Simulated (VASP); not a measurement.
These are PBEsol GGA, VASP's PBE PAW potentials (set 64) (plane waves; VASP 6.6.1) values and carry that method's errors.

VASP ran on this input.

**POSCAR**
```
Cr
1.0
 -1.4043032318   1.4043032318   1.4043032318
  1.4043032318  -1.4043032318   1.4043032318
  1.4043032318   1.4043032318  -1.4043032318
Cr
1
Cartesian
  0.0000000000   0.0000000000   0.0000000000
```

### KPOINTS
```
Automatic mesh
0
Gamma
16 16 16
0 0 0
```

### INCAR
```
SYSTEM = Cr
PREC = Accurate
ENCUT = 400
EDIFF = 1E-6
NELM = 100
ALGO = Normal
LREAL = .FALSE.
LASPH = .TRUE.
ISMEAR = 1
SIGMA = 0.1
GGA = PS
LMAXMIX = 4
LWAVE = .FALSE.
LCHARG = .FALSE.
IBRION = 2
ISIF = 3
NSW = 60
EDIFFG = -0.01
```

POTCAR, in this order: Cr_pv (PBE.64 set). Program: vasp_std.

Predict the energy per atom (σ→0), volume per atom, band gap (on the k-mesh).

| Item | Value |
|---|---|
| energy per atom (σ→0) | -10.245 eV/atom |
| band gap (on the k-mesh) | none (metal, semimetal or under 0.01 eV) |
| volume per atom | 11.07 Å^3/atom |

OSZICAR:
```
...
   2 F= -.10244904E+02 E0= -.10244703E+02  d E =0.118881E-04
       N       E                     dE             d eps       ncg     rms          rms(c)
DAV:   1    -0.102452553015E+02   -0.35023E-03   -0.63751E-03  2900   0.144E+00    0.161E-01
DAV:   2    -0.102449407294E+02    0.31457E-03   -0.16619E-03  2914   0.600E-01    0.301E-02
DAV:   3    -0.102449292450E+02    0.11484E-04   -0.18949E-05  3018   0.701E-02    0.149E-02
DAV:   4    -0.102449204996E+02    0.87454E-05   -0.34946E-06  2930   0.256E-02    0.208E-03
DAV:   5    -0.102449208785E+02   -0.37892E-06   -0.84580E-08  1454   0.496E-03
   3 F= -.10244921E+02 E0= -.10244722E+02  d E =-.474845E-05
```

The structure comes from a measured Cr entry (Im-3m) of the Crystallography Open Database, whose conditions weren't checked. This run relaxes it. Symmetry was kept, so distortions that lower it aren't found. The start is the result of an earlier pass. The run is not spin-polarised, so no magnetic state was tried.
